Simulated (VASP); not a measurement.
VASP runs on PtSe2 (atoms displaced from the space group 164 structure) share one base input (PBE GGA, plane waves, VASP's PBE PAW potentials (set 64)) and change the settings named in each case.

### POSCAR
```
PtSe2
1
    1.8169020000    -3.2251260000     0.0000000000
    1.8169020000     3.2251260000     0.0000000000
    0.0000000000     0.0000000000     4.9727720000
Pt Se
1 2
Direct
  0.0000000000   0.0000000000   0.0000000000
  0.3333330000   0.6666670000   0.2550000000
  0.6876960000   0.3543620000   0.7450000000
```

### INCAR
```
SYSTEM = PtSe2
PREC = Accurate; ENCUT = 400; LREAL = .FALSE.
LASPH = .TRUE.
EDIFF = 1E-6; NELM = 100; ALGO = Normal
LMAXMIX = 6
ISMEAR = 0; SIGMA = 0.05
GGA = PE
ISIF = 2
LWAVE = .FALSE.; LCHARG = .FALSE.
```

KPOINTS:
```
Automatic mesh
0
Gamma
6 6 4
0 0 0
```

POTCAR, in this order: Pt Se (PBE.64 set). Program: vasp_std.

```tsv
change	E(σ→0) (eV/atom)	largest force (eV/Å)	−TS (eV)
base run	-4.6787	1.211	-0.0012
NELECT = 21.5	(withheld)	(withheld)	-0.0010
NELECT = 21.9	-4.9139	1.169	-0.0002
NELECT = 21.98	-4.7260	1.204	-0.0014
NELECT = 22.02	-4.6312	1.219	-0.0010
NELECT = 22.1	-4.4393	1.239	-0.0012
NELECT = 22.5	-3.4438	1.527	-0.0012
```

Question: Some entries are withheld; supply them.

Answer: 
- NELECT = 21.5, E(σ→0) (eV/atom): -5.7749
- NELECT = 21.5, largest force (eV/Å): 1.003

Charged cells carry a uniform compensating background. Their total energies depend on where the average electrostatic potential is set to zero, so the fall in energy as electrons are removed doesn't mean that the charged crystal is more stable. The jumps in −TS come from the few k-points near the Fermi level on this coarse 6×6×4 mesh and show no trend with doping. Unless said otherwise, spin-orbit coupling is left out, though it shifts the bands of the heavy elements here.

Left out are runs that ran out of time, are held back, or changed the cell or the kind of run, fixed moments of cells without a moment, rows past the twelfth, gaps on odd meshes and pressures of charged cells.

The compound is PtSe2 in the 1T layered structure. The cell was not relaxed at this level, it is distorted from the ideal structure.
